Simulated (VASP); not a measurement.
These are PW91 GGA, VASP's PBE PAW potentials (set 64) (plane waves; VASP) values and carry that method's errors.

VASP ran on this input.

### POSCAR
```
Na2S
6.5598620
  0.0000000000   0.4999999894   0.4999999894
  0.4999999894   0.0000000000   0.4999999894
  0.4999999894   0.4999999894   0.0000000000
Na S
2 1
Cart
  0.2499999947   0.2499999947   0.2499999947
  0.7499999842   0.7499999842   0.7499999842
  0.0000000000   0.0000000000   0.0000000000
```

### INCAR
```
SYSTEM = Na2S
PREC = Accurate
ENCUT = 520
EDIFF = 1E-7
NELM = 100
ALGO = Normal
LREAL = .FALSE.
LASPH = .TRUE.
ISMEAR = 0
SIGMA = 0.05
GGA = 91
LWAVE = .FALSE.
LCHARG = .FALSE.
LORBIT = 11
ICHARG = 11
```

**KPOINTS**
```
k-points along high-symmetry lines
15
Line-mode
Reciprocal
  0.000000   0.000000   0.000000 ! GAMMA
  0.500000   0.000000   0.500000 ! X

  0.500000   0.000000   0.500000 ! X
  0.625000   0.250000   0.625000 ! U

  0.375000   0.375000   0.750000 ! K
  0.000000   0.000000   0.000000 ! GAMMA

  0.000000   0.000000   0.000000 ! GAMMA
  0.500000   0.500000   0.500000 ! L

  0.500000   0.500000   0.500000 ! L
  0.500000   0.250000   0.750000 ! W

  0.500000   0.250000   0.750000 ! W
  0.500000   0.000000   0.500000 ! X
```

POTCAR, in this order: Na_pv S (PBE.64 set). Program: vasp_std. Read from the step before: CHGCAR.

Output of the run:

### OSZICAR
```
       N       E                     dE             d eps       ncg     rms          rms(c)
DAV:   1     0.142458590596E+03    0.14246E+03   -0.10604E+04  2520   0.148E+03
DAV:   2     0.141610430372E+01   -0.14104E+03   -0.13874E+03  2682   0.368E+02
DAV:   3    -0.952938160923E+01   -0.10945E+02   -0.10576E+02  3226   0.984E+01
DAV:   4    -0.974575301904E+01   -0.21637E+00   -0.21617E+00  2934   0.146E+01
DAV:   5    -0.974990168763E+01   -0.41487E-02   -0.41484E-02  3302   0.210E+00
DAV:   6    -0.975005616421E+01   -0.15448E-03   -0.15448E-03  3032   0.382E-01
DAV:   7    -0.975006575343E+01   -0.95892E-05   -0.95892E-05  3518   0.887E-02
DAV:   8    -0.975006624196E+01   -0.48853E-06   -0.48849E-06  3042   0.178E-02
DAV:   9    -0.975006626961E+01   -0.27651E-07   -0.27664E-07  2662   0.390E-03
   1 F= -.97500663E+01 E0= -.97500663E+01  d E =-.812134E-16
```

**OUTCAR**
```
 val. band max:        0.1066937435   @ k =   0.0000   0.0000   0.0000

 cond. band min:       2.5753939387   @ k =   0.0000   0.0000   0.0000



 k-point     1 :       0.0000    0.0000    0.0000
  band No.  band energies     occupation
      1     -22.2252      2.00000
      2     -22.2252      2.00000
      3     -22.2252      2.00000
      4     -22.1736      2.00000
      5     -22.1736      2.00000
      6     -22.1736      2.00000
      7     -10.0061      2.00000
      8       0.1067      2.00000
      9       0.1067      2.00000
     10       0.1067      2.00000
     11       2.5754      0.00000
     12       7.8249      0.00000
     13       7.8249      0.00000
     14       7.8249      0.00000

 k-point     2 :       0.0357    0.0000    0.0357
  band No.  band energies     occupation
      1     -22.2253      2.00000
      2     -22.2253      2.00000
      3     -22.2244      2.00000
      4     -22.1746      2.00000
      5     -22.1735      2.00000
      6     -22.1735      2.00000
      7     -10.0023      2.00000
      8       0.0664      2.00000
      9       0.1003      2.00000
     10       0.1003      2.00000
     11       2.6358      0.00000
     12       7.7929      0.00000
     13       7.8419      0.00000
     14       7.8419      0.00000

 k-point     3 :       0.0714    0.0000    0.0714
  band No.  band energies     occupation
      1     -22.2257      2.00000
      2     -22.2257      2.00000
      3     -22.2220      2.00000
      4     -22.1774      2.00000
      5     -22.1733      2.00000
      6     -22.1733      2.00000
      7      -9.9910      2.00000
      8      -0.0426      2.00000
      9       0.0816      2.00000
     10       0.0816      2.00000
     11       2.8041      0.00000
     12       7.7014      0.00000
     13       7.8926      0.00000
     14       7.8926      0.00000

 k-point     4 :       0.1071    0.0000    0.1071
  band No.  band energies     occupation
      1     -22.2263      2.00000
...
```

The density is held fixed in this step, so its total energy and stress have no physical meaning.

The compound is Na2S in the antifluorite structure. It was relaxed first.
